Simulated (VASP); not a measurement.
OSZICAR of a VASP run on BPO4 (space group I-4):

### OSZICAR
```
       N       E                     dE             d eps       ncg     rms          rms(c)
DAV:   1     0.170718410942E+03    0.17072E+03   -0.15914E+04  1440   0.123E+03
DAV:   2    -0.441806666910E+02   -0.21490E+03   -0.21008E+03  1948   0.315E+02
DAV:   3    -0.520999343941E+02   -0.79193E+01   -0.79011E+01  1728   0.675E+01
DAV:   4    -0.521757462072E+02   -0.75812E-01   -0.75723E-01  1740   0.721E+00
DAV:   5    -0.521769326535E+02   -0.11864E-02   -0.11863E-02  1692   0.897E-01    0.255E+01
DAV:   6    -0.477839178268E+02    0.43930E+01   -0.15067E+01  1616   0.278E+01    0.130E+01
DAV:   7    -0.477053573470E+02    0.78560E-01   -0.70231E-01  1720   0.568E+00    0.397E+00
DAV:   8    -0.476849181787E+02    0.20439E-01   -0.38523E-02  1676   0.170E+00    0.115E+00
DAV:   9    -0.476854011932E+02   -0.48301E-03   -0.97514E-03  1684   0.843E-01    0.230E-01
DAV:  10    -0.476857234063E+02   -0.32221E-03   -0.44704E-04  1696   0.160E-01    0.102E-01
DAV:  11    -0.476858025727E+02   -0.79166E-04   -0.88596E-05  1712   0.769E-02    0.283E-02
DAV:  12    -0.476858064758E+02   -0.39031E-05   -0.57609E-06  1624   0.179E-02    0.661E-03
DAV:  13    -0.476858087566E+02   -0.22808E-05   -0.23390E-06  1372   0.120E-02    0.629E-03
DAV:  14    -0.476858088045E+02   -0.47929E-07   -0.12955E-07   892   0.281E-03
   1 F= -.47685809E+02 E0= -.47685809E+02  d E =-.212324E-57
```

Q: Which electronic solver shows in the log?

A: It is blocked Davidson (ALGO = Normal, or the opening steps of other solvers). The INCAR had ALGO = Normal.

Q: Can the final energy be trusted as converged?

A: Self-consistency was reached. It stopped with EDIFF = 1E-6, NELM = 100 (PBEsol GGA, plane waves, VASP's PBE PAW potentials (set 64)).

The structure is a scaled version of a computed database's BPO4 entry (I-4); how it stands against other phases isn't given here. The cell was not relaxed at this level and is compressed: the run gives a pressure of about 12 GPa and forces up to 1.46 eV/Å, so the energy is not that of the equilibrium crystal.
